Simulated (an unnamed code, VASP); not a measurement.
## Cross-check of SbP between VASP and the unnamed code

One calculation is typed for both programs; each brings its own data sets. How far apart do they land? The cell is generated by rule, not measured, and may not be a known phase. The cell is taken from a series of runs on this material, whose earlier steps may have relaxed, scaled, displaced or heated it; both programs get it as it stands.

Main program and level: unnamed code; plane waves, with VASP 6.6.1 beside it; LDA.

The structure was built from a prototype and need not be the compound's stable phase.

**1. The structure**

It takes space group P6_3mc (No. 186, hexagonal). The conventional cell has a = 4.652 Å, b = 4.652 Å, c = 5.549 Å, α = 90.00°, β = 90.00°, γ = 120.00°. Nearest to Sb lie 5 P at 2.69 to 2.82 Å. Nearest to P lie 5 Sb at 2.69 to 2.82 Å. Farther neighbours are not listed.

**2. The unnamed code: single point, LDA, pair 1**

The unnamed code runs on its default PAW (the set named soft_2) files.

With cell and atoms fixed, the geometry can't cause a difference; cores, projectors, grids and the points listed under the comparison can.

input.yaml reads:

```yaml
crystal:
  lattice:
    - [4.6517605951, -3.0644e-06, 0.0]
    - [-2.3258776437, 4.0285443799, 0.0]
    - [0.0, 0.0, 5.5486638842]
  atoms:
    - { symbol: Sb, position: [0.3333333333, 0.6666666667, 0.2481661623] }
    - { symbol: Sb, position: [0.6666666667, 0.3333333333, 0.7481661623] }
    - { symbol: P, position: [0.6666666667, 0.3333333333, 0.2572089427] }
    - { symbol: P, position: [0.3333333333, 0.6666666667, 0.7572089427] }
kpoints:
  mp_grid: { grid: [10, 10, 6] }
hamiltonian:
  xc: lda
scf:
  occupations: { method: methfessel_paxton, width: 0.15 }
output:
  forces: true
  stress: true
  eigenvalues: true
```

The run is started by

```console
> dft run input.yaml --threads 4 --pin off --max-ram 7168MiB --backend cpu --events-out ev --progress --plain --runs-dir out
```

Numbers of over 12 decimals in the logs are rounded to 6 here.

Output:

```text
Engine: dft, aarch64-unknown-linux-gnu
Pseudopotentials: kind: paw
Pseudopotential: Sb, paw, valence charge 15, recommended cutoff 420 eV (normal), Sb.paw
Pseudopotential: P, paw, valence charge 5, recommended cutoff 420 eV (normal), P.paw
Functional definition: SPW92
  exchange = slater_x
  correlation = pw_c
Crystal: 4 atoms, lattice volume = 103.981 Å³
Basis set: ecut = 420 eV, 2029 PW (Γ)
Bands: 24, of which v1, the nominal top of the filled ones, is band 20 counted from 1 (19 counted from 0)
Symmetry: 12 space group operations
Space group: P63mc (ITA 186), of the structure as read, at distance tolerance 4.7e-5 Å
k-points: 56 of 600 (time reversal used)
Non-local potential: Sb, projectors of the file, l = 0: 2, l = 1: 2, l = 2: 2, l = 3: 2
Non-local potential: P, projectors of the file, l = 0: 2, l = 1: 2, l = 2: 2
PAW form: soft (Blöchl's): semilocal exchange-correlation on the pseudo side does not see the compensation charge
PAW frozen core: Sb, regenerated for the run's functional, and the local potential with it (the file was generated under x = pbe(κ = 0.804, μ = 0.219515), c = pbe(β = 0.066725))
PAW frozen core: P, regenerated for the run's functional, and the local potential with it (the file was generated under x = pbe(κ = 0.804, μ = 0.219515), c = pbe(β = 0.066725))
PAW one-centre angular grid: Sb, 590 points (default); XC on 64 Gauss nodes
PAW one-centre angular grid: P, 110 points (default); XC on 64 Gauss nodes
Initial density: superposition of atomic densities (neutral atoms: chi_scale 0, normalization atom), corrected by the library's trained network
Initial wavefunctions: pseudopotential atomic-orbital guess
Functional: x = slater, c = lda
SCF iter   1: F=—  HF=-14122.352692 eV  |F-HF|=—  |Δ(HF+E_count)|=         —  Δρ=6.58e-3  dr2=4.53e-2  ethr=1.77e-3  ⟨swp⟩=6.7  Hψ=6619  notcnv=0
preconditioner: auto → LDOS  [metal: Δε(μ)=0.088 eV  Ē_g=7.785 eV  σ=0.150 eV  W_gap=0.42  n_scr=22 (ndim 8)  ℏωp=16.3 eV  f_vac=0.049  D(μ)=2.00/eV (n_scr^D=8)  β→1.0]
SCF iter   2: F=—  HF=-14122.335831 eV  |F-HF|=—  |Δ(HF+E_count)|=   1.69e-2  S|Δr|=    0.00e0  Δρ=9.06e-4  dr2=8.20e-4  ethr=1.13e-4  ⟨swp⟩=2.8  Hψ=2539  notcnv=0
SCF iter   3: F=—  HF=-14122.335516 eV  |F-HF|=—  |Δ(HF+E_count)|=   3.15e-4  S|Δr|=    0.00e0  Δρ=5.48e-4  dr2=1.98e-4  ethr=2.05e-6  ⟨swp⟩=2.3  Hψ=2509  notcnv=0
SCF iter   4: F=—  HF=-14122.335398 eV  |F-HF|=—  |Δ(HF+E_count)|=   1.18e-4  S|Δr|=    0.00e0  Δρ=1.56e-4  dr2=1.49e-5  ethr=4.94e-7  ⟨swp⟩=2.1  Hψ=2431  notcnv=0
SCF iter   5: F=—  HF=-14122.335387 eV  |F-HF|=—  |Δ(HF+E_count)|=   1.07e-5  S|Δr|=    0.00e0  Δρ=4.02e-5  dr2=1.15e-6  ethr=3.73e-8  ⟨swp⟩=2.1  Hψ=2356  notcnv=0
SCF iter   6: F=—  HF=-14122.335386 eV  |F-HF|=—  |Δ(HF+E_count)|=   6.40e-7  S|Δr|=    0.00e0  Δρ=1.11e-5  dr2=1.36e-7  ethr=2.50e-10  ⟨swp⟩=8.8  Hψ=7440  notcnv=0
SCF iter   7: F=-14122.335386 eV  HF=-14122.335386 eV  |F-HF|=1.14e-9  |Δ(HF+E_count)|=   5.71e-8  S|Δr|=    0.00e0  Δρ=1.38e-6  dr2=2.69e-9  ethr=2.50e-10  ⟨swp⟩=5.0  Hψ=5065  notcnv=0
SCF 1 converged in 7 iterations: F = -14122.335386 eV  dr2 = 2.69e-9
  greatest PAW one-centre occupation: 0.998 electrons in one spin orbital (limit 2), on the Sb atom at site 1 (counted from 0), in its partial waves of l = 2
SCF converged after 7 iterations
Stability not checked: this state was not tested for a lower state beside it, because cold or Methfessel-Paxton smearing, or corrected tetrahedra, fill the levels in a way that the test cannot read (fill_not_monotonic; see scf.lower_state_search)
Free energy (F): -14122.335386 eV
Harris-Foulkes:  -14122.335386 eV  (|F-HF|=1.14e-9)
Internal energy: -14122.336179 eV  (E = F + TS)
E sigma→0 (E₀):  -14122.335585 eV
Entropy (-TS):   0.000793 eV (0.198 meV/atom)
Fermi energy:    8.167650 eV
--- Per-component energies (eV) ---
  E_band       = -379.086042
  E_kinetic    = 556.307757
  E_local      = -3758.738253  (includes V_loc(G=0)·N_el)
  E_nonlocal   = 803.477111
  E_hartree    = 1670.640954
  E_xc         = -397.571702
  E_vxc        = -315.697763  (∫ρ·V_xc dr)
  E_paw        = -9932.534911  (= ΣΔE_a)
  E_vpaw       = -1005.715199  (= ΣTr[D̂ρ^β])
  E_aug_tail   = 0.000002  (compensation charges beyond the density's cutoff)
  E_ewald      = -3065.269487
  E_core_change = 1.352350  (= ΣΔE_core)
  E_smearing   = 0.000793  (= −TS)
  E_closure    = 0.000000  (closes the sum)
  Σ components = -14122.335386   (vs F -14122.335386, Δ=0.00e0)
--- Forces (eV/Å), atoms counted from 1 ---
  atom   1  Sb     0.00000000    -0.00000000    -0.11224033
  atom   2  Sb    -0.00000000     0.00000000    -0.11224033
  atom   3  P     -0.00000000     0.00000000     0.11223939
  atom   4  P      0.00000000    -0.00000000     0.11223939
  max |Σ_I F_I| component: 1.88e-6 eV/Å
--- Stress (GPa, compression-positive) ---
        0.008609      -0.000000       0.000000
       -0.000000       0.008609       0.000000
        0.000000       0.000000       0.177107
  P = ⅓ Tr σ = 0.0648 GPa (0.648 kbar)
--- Band table (eV; the first three rows and the last of 56) ---
  k-point 0: bands = [... 16 lower, 4.0181, 5.8848, 5.9742, 5.9742, 7.9135, 7.9135, 10.5685, 10.5685]
  k-point 1: bands = [... 16 lower, 3.7808, 5.7519, 5.7519, 6.8687, 8.0016, 8.0016, 10.2346, 10.2346]
  k-point 2: bands = [... 16 lower, 4.1078, 5.2169, 5.2169, 8.1542, 8.3082, 8.3082, 9.1073, 9.5372]
  k-point 55: bands = [... 16 lower, 6.9056, 6.9056, 8.0489, 8.0489, 8.7905, 8.7905, 9.3939, 9.3939]
```

Wall time 6.4 s (4 threads of Arm Neoverse N1, shared host).

The column dr2 measures how far the density is from self-consistency, as an energy; F and HF (Harris–Foulkes) agree once it is small.

The run ends at a pressure of 0.06 GPa, with forces up to 0.11 eV/Å.

**3. VASP: single point, LDA, pair 1**

The same cell, functional (in two slightly different forms), mesh and smearing now go to VASP, with its own data sets.

Lines of VASP's logs that name or quote its potential files are left out.

INCAR reads:

```
SYSTEM = SbP
PREC = Accurate
ENCUT = 500
EDIFF = 1E-06
NELM = 120
ISMEAR = 1
SIGMA = 0.15
LREAL = .FALSE.
ALGO = Normal
GGA = PW92
NBANDS = 16
LORBIT = 11
LWAVE = .FALSE.
LCHARG = .FALSE.
ISIF = 2
LASPH = .TRUE.
GGA_COMPAT = .FALSE.
KPAR = 2
```

POSCAR reads:

```
SbP
1.0
    4.6517605951     -0.0000030644      0.0000000000
   -2.3258776437      4.0285443799      0.0000000000
    0.0000000000      0.0000000000      5.5486638842
Sb P
2 2
Direct
    0.3333333334      0.6666666668      0.2481661623
    0.6666666668      0.3333333334      0.7481661623
    0.6666666668      0.3333333334      0.2572089427
    0.3333333334      0.6666666668      0.7572089427
```

KPOINTS reads:

```
Automatic mesh
0
Gamma
10 10 6
0 0 0
```

Potentials, in the order of the species: Sb and P (LDA family, release 64).

The run is started by

```console
> mpirun -np 2 vasp_std
```

Output:

```text
[banner, memory and clock lines left out]
running    2 mpi-ranks, on    1 nodes
 distrk:  each k-point on    1 cores,    2 groups
 distr:  one band on    1 cores,    1 groups

 POSCAR found type information on POSCAR SbP
 POSCAR found :  2 types and       4 ions
|                                                                             |
|               ----> ADVICE to this user running VASP <----                  |
|                                                                             |
|     You enforced a specific xc type in the INCAR file but a different       |
|     [... a line on the potential file left out ...]
|     I HOPE YOU KNOW WHAT YOU ARE DOING!                                     |
|                                                                             |

 LDA part: xc-table for (Slater(with rela. corr.)+PW92), standard interpolation
 POSCAR, INCAR and KPOINTS ok, starting setup
 FFT: planning ... GRIDC
 FFT: planning ... GRID_SOFT
 FFT: planning ... GRID
 WAVECAR not read
 entering main loop
       N       E                     dE             d eps       ncg     rms          rms(c)
DAV:   1     0.919549853730E+02    0.91955E+02   -0.72083E+03  1792   0.984E+02
DAV:   2    -0.138022053722E+02   -0.10576E+03   -0.10238E+03  2376   0.170E+02
DAV:   3    -0.207726031057E+02   -0.69704E+01   -0.69091E+01  2488   0.486E+01
DAV:   4    -0.208578959407E+02   -0.85293E-01   -0.85260E-01  2096   0.640E+00
DAV:   5    -0.208597321386E+02   -0.18362E-02   -0.18360E-02  2512   0.938E-01    0.659E+00
DAV:   6    -0.204601876819E+02    0.39954E+00   -0.10158E+00  2056   0.444E+00    0.406E+00
DAV:   7    -0.204428450580E+02    0.17343E-01   -0.13435E-01  2456   0.188E+00    0.177E+00
DAV:   8    -0.204342073789E+02    0.86377E-02   -0.14658E-02  2152   0.629E-01    0.345E-01
DAV:   9    -0.204337641102E+02    0.44327E-03   -0.21004E-03  2352   0.265E-01    0.755E-02
DAV:  10    -0.204337896978E+02   -0.25588E-04   -0.15623E-04  2200   0.716E-02    0.504E-02
DAV:  11    -0.204338010120E+02   -0.11314E-04   -0.63184E-05  2248   0.384E-02    0.131E-02
DAV:  12    -0.204337968087E+02    0.42034E-05   -0.14712E-05  2104   0.198E-02    0.871E-03
DAV:  13    -0.204337969092E+02   -0.10049E-06   -0.16464E-06  1280   0.704E-03
   1 F= -.20433797E+02 E0= -.20434072E+02  d E =0.823891E-03
```

From OUTCAR (step 3):

```text
ion  position               nearest neighbor table
   1  0.333  0.667  0.248-   3 2.69   3 2.69   3 2.69   4 2.72   4 2.82
   2  0.667  0.333  0.748-   4 2.69   4 2.69   4 2.69   3 2.72   3 2.82
   3  0.667  0.333  0.257-   1 2.69   1 2.69   1 2.69   2 2.72   2 2.82
   4  0.333  0.667  0.757-   2 2.69   2 2.69   2 2.69   1 2.72   1 2.82

  LATTYP: Found a hexagonal cell.
 ALAT       =     4.6517605951
 C/A-ratio  =     1.1928094258

 Subroutine GETGRP returns: Found 12 space group operations
 (whereof  6 operations were pure point group operations)

The static configuration has the point symmetry C_3v.
 The point group associated with its full space group is C_6v.

 Found     56 irreducible k-points:

   k-points           NKPTS =     56   k-points in BZ     NKDIM =     56   number of bands    NBANDS=     16

   dimension x,y,z NGX =    36 NGY =   36 NGZ =   40
   dimension x,y,z NGXF=    72 NGYF=   72 NGZF=   80

   ENCUT  =  500.0 eV  36.75 Ry    6.06 a.u.   8.48  8.48 10.12*2*pi/ulx,y,z

   NELECT =      20.0000    total number of electrons

 k-points in reciprocal lattice and weights: Automatic mesh
   0.00000000  0.00000000  0.00000000       0.002
   0.10000000 -0.00000000  0.00000000       0.010
   0.20000000 -0.00000000  0.00000000       0.010
   0.30000000 -0.00000000  0.00000000       0.010
   0.40000000 -0.00000000  0.00000000       0.010
   0.50000000 -0.00000000  0.00000000       0.005
   0.10000000  0.10000000  0.00000000       0.010
   0.20000000  0.10000000  0.00000000       0.020
   0.30000000  0.10000000  0.00000000       0.020
[...]
0.40000000  0.20000000  0.50000000       0.010
   0.30000000  0.30000000  0.50000000       0.010

 average (electrostatic) potential at core
       1 -87.8069       2 -87.8069       3 -83.8331       4 -83.8331

 E-fermi :   6.3088

 k-point     1 :       0.0000    0.0000    0.0000
  band No.  band energies     occupation
    ...
      8       4.0154      2.00000
      9       4.1051      2.00000
     10       4.1051      2.00000
     11       6.0486      2.03409
     12       6.0486      2.03409
     13       8.7012     -0.00000
     14       8.7012     -0.00000
     15      10.2718      0.00000
     16      10.7127      0.00000

 k-point     2 :       0.1000   -0.0000    0.0000
  band No.  band energies     occupation
    ...
      8       3.8610      2.00000
      9       4.0198      2.00000
     10       4.6077      2.00000
     11       6.0010      2.01345
     12       6.3045      1.04936
     13       8.7165     -0.00000
     14       8.9381     -0.00000
     15      10.5229      0.00000
     16      10.7615      0.00000

 k-point     3 :       0.2000   -0.0000    0.0000
  band No.  band energies     occupation
    ...
      7       2.6783      2.00000
      8       3.4527      2.00000
      9       3.8130      2.00000
     10       5.3632      2.00000
     11       6.1196      2.07052
     12       6.9957     -0.00000
     13       8.8942     -0.00000
     14       9.5726      0.00000
     15      10.3563      0.00000
     16      10.4558      0.00000

  Total        0.1011578      0.1011578      0.1432956      0.0000000      0.0000000      0.0000000
  in kB        1.5586778      1.5586778      2.2079520      0.0000000      0.0000000      0.0000000
  external PRESSURE =       1.7751025 kB  Pullay stress =       0.0000000 kB

  energy-cutoff  :      500.00
  volume of cell :      103.98
      direct lattice vectors                 reciprocal lattice vectors
     4.651760595 -0.000003064  0.000000000     0.214972452  0.124114214  0.000000000
    -2.325877644  4.028544380  0.000000000     0.000000164  0.248228711  0.000000000
     0.000000000  0.000000000  5.548663884     0.000000000  0.000000000  0.180223567

 POSITION                                       TOTAL-FORCE (eV/Angst)
 -----------------------------------------------------------------------------------
      0.00000      2.68570      1.37699         0.000000     -0.000000     -0.104531
      2.32588      1.34285      4.15132        -0.000000     -0.000000     -0.104531
      2.32588      1.34285      1.42717         0.000000     -0.000000      0.104531
      0.00000      2.68570      4.20150        -0.000000      0.000000      0.104531
 -----------------------------------------------------------------------------------
    total drift:                               -0.000000     -0.000000      0.000246

  FREE ENERGIE OF THE ION-ELECTRON SYSTEM (eV)
  ---------------------------------------------------
  free  energy   TOTEN  =       -20.4337969092 eV

  energy  without entropy=      -20.4346208002  energy(sigma->0) =      -20.43407154

 total charge
# of ion       s       p       d       tot
------------------------------------------
    1        1.247   1.092   0.061   2.400
    2        1.247   1.092   0.061   2.400
    3        1.115   1.331   0.000   2.446
    4        1.115   1.331   0.000   2.446
--------------------------------------------------
tot          4.724   4.845   0.123   9.691

[... 3 further parts left out ...]
```

The run ends at a pressure of 0.18 GPa, with forces up to 0.10 eV/Å.

**4. Side by side**

Known differences besides the potentials themselves: the data sets hold 40 valence electrons in the unnamed code (on its default PAW (the set named soft_2) files) and 20 in VASP; the cutoff is 420 eV in the unnamed code and 500 eV in VASP; VASP's log shows a relativistic correction to its local exchange, the unnamed code's none. Total energies have different zeros and are not compared.

The two programs side by side:

```
      quantity  unnamed  VASP  difference
pressure (GPa)    0.06  0.18       -0.11
```

Forces (eV/Å; atoms numbered as in POSCAR):

```
atom       unnamed x, y, z          VASP x, y, z
 Sb1  0.000, 0.000, -0.112  0.000, 0.000, -0.105
 Sb2  0.000, 0.000, -0.112  0.000, 0.000, -0.105
  P3   0.000, 0.000, 0.112   0.000, 0.000, 0.105
  P4   0.000, 0.000, 0.112   0.000, 0.000, 0.105
```

The forces differ by 4.5 meV/Å r.m.s., which is 7.4 % of the r.m.s. force of 0.060 eV/Å (both taken over all components).

**5. VASP: single point, LDA, pair 2**

A single point takes one fixed geometry, so differences don't come from the geometry; what else differs is listed under the comparison.

INCAR is that of step 3.

POSCAR reads:

```
SbP
1.0
    4.6517605951     -0.0000030644      0.0000000000
   -2.3258776437      4.0285443799      0.0000000000
    0.0000000000      0.0000000000      5.5486638842
Sb P
2 2
Direct
    0.3333333334      0.6666666668      0.2463323246
    0.6666666668      0.3333333334      0.7463323246
    0.6666666668      0.3333333334      0.2644178854
    0.3333333334      0.6666666668      0.7644178854
```

KPOINTS is that of step 3.

The run is started by

```console
> mpirun -np 2 vasp_std
```

Output:

```text
[banner, memory and clock lines left out]
running    2 mpi-ranks, on    1 nodes
[...]
[... a notice as in an earlier step ...]

 LDA part: xc-table for (Slater(with rela. corr.)+PW92), standard interpolation
 POSCAR, INCAR and KPOINTS ok, starting setup
[...]
entering main loop
       N       E                     dE             d eps       ncg     rms          rms(c)
DAV:   1     0.920433046165E+02    0.92043E+02   -0.72093E+03  1792   0.984E+02
DAV:   2    -0.137502275230E+02   -0.10579E+03   -0.10239E+03  2360   0.170E+02
DAV:   3    -0.207843432898E+02   -0.70341E+01   -0.69607E+01  2488   0.487E+01
DAV:   4    -0.208705189855E+02   -0.86176E-01   -0.86141E-01  2088   0.643E+00
[...]
DAV:  11    -0.204473459630E+02   -0.10971E-04   -0.62403E-05  2240   0.385E-02    0.130E-02
DAV:  12    -0.204473418864E+02    0.40766E-05   -0.13422E-05  2104   0.193E-02    0.895E-03
DAV:  13    -0.204473419337E+02   -0.47348E-07   -0.16586E-06  1200   0.696E-03
   1 F= -.20447342E+02 E0= -.20447157E+02  d E =-.553626E-03
```

Parts of OUTCAR (step 5):

```text
  Total        0.1839387      0.1839387      0.3960286      0.0000000      0.0000000     -0.0000000
  in kB        2.8341964      2.8341964      6.1021568      0.0000000      0.0000000     -0.0000000
  external PRESSURE =       3.9235165 kB  Pullay stress =       0.0000000 kB

 POSITION                                       TOTAL-FORCE (eV/Angst)
 -----------------------------------------------------------------------------------
      0.00000      2.68570      1.36682         0.000000      0.000000     -0.154643
      2.32588      1.34285      4.14115        -0.000000      0.000000     -0.154643
      2.32588      1.34285      1.46717         0.000000      0.000000      0.154643
      0.00000      2.68570      4.24150        -0.000000     -0.000000      0.154643
 -----------------------------------------------------------------------------------
    total drift:                               -0.000000     -0.000000     -0.000003

  FREE ENERGIE OF THE ION-ELECTRON SYSTEM (eV)
  ---------------------------------------------------
  free  energy   TOTEN  =       -20.4473419337 eV

  energy  without entropy=      -20.4467883081  energy(sigma->0) =      -20.44715739

[... 2 parts as in an earlier step ...]

[... 1 further part left out ...]
[key lines of the parts left out:]
E-fermi :   6.3144
```

The run ends at a pressure of 0.39 GPa, with forces up to 0.15 eV/Å.

**6. The unnamed code: single point, LDA, pair 2**

The same cell, functional (in two slightly different forms), mesh and smearing now go to the unnamed code, which takes its cutoff from its data sets.

The cell is taken from a series of runs on this material, whose earlier steps may have relaxed, scaled, displaced or heated it; both programs get it as it stands.

input.yaml, the sections that differ from step 2:

```yaml
crystal:
  lattice:
    - [4.6517605951, -3.0644e-06, 0.0]
    - [-2.3258776437, 4.0285443799, 0.0]
    - [0.0, 0.0, 5.5486638842]
  atoms:
    - { symbol: Sb, position: [0.3333333333, 0.6666666667, 0.2463323246] }
    - { symbol: Sb, position: [0.6666666667, 0.3333333333, 0.7463323246] }
    - { symbol: P, position: [0.6666666667, 0.3333333333, 0.2644178854] }
    - { symbol: P, position: [0.3333333333, 0.6666666667, 0.7644178854] }
# kpoints, hamiltonian, scf, output: as in step 2
```

The run is started by

```console
> dft run input.yaml --threads 4 --pin off --max-ram 7168MiB --backend cpu --events-out ev --progress --plain --runs-dir out
```

Output:

```text
[...]
Crystal: 4 atoms, lattice volume = 103.981 Å³
Basis set: ecut = 420 eV, 2029 PW (Γ)
Bands: 24, of which v1, the nominal top of the filled ones, is band 20 counted from 1 (19 counted from 0)
Symmetry: 12 space group operations
[...]
k-points: 56 of 600 (time reversal used)
[...]
P = ⅓ Tr σ = 0.2706 GPa (2.706 kbar)
--- Band table (eV; the first three rows and the last of 56) ---
  k-point 0: bands = [... 16 lower, 4.0261, 5.8536, 5.9857, 5.9857, 7.9014, 7.9014, 10.5770, 10.5770]
  k-point 1: bands = [... 16 lower, 3.7792, 5.7602, 5.7602, 6.8381, 7.9928, 7.9928, 10.2413, 10.2413]
  k-point 2: bands = [... 16 lower, 4.1069, 5.2205, 5.2205, 8.0708, 8.3048, 8.3048, 9.2056, 9.5407]
  k-point 55: bands = [... 16 lower, 6.8095, 6.8095, 8.1438, 8.1438, 8.7572, 8.7572, 9.4409, 9.4409]
[key lines of the parts left out:]
SCF converged after 6 iterations
Free energy (F): -14122.350084 eV
Fermi energy:    8.172800 eV
```

It took 5.5 s on 4 threads of Arm Neoverse N1, shared host.

The run ends at a pressure of 0.27 GPa, with forces up to 0.17 eV/Å.

[end of part 1 of 2]

[Lines on the potential files, build, host, timing and source positions are cut from VASP's logs without a mark.]

[Logs are printed without paths, hosts, clocks, repeated set-up lines and the standing remarks that a program may print on its own settings, such as how far it seeks lower states.]

[Hosts, paths, dates, database ids (printed as entryN), source tags and the programs' standing remarks are cut or masked in the printed files.]

[VASP runs that did not converge can be left out without a line of their own.]
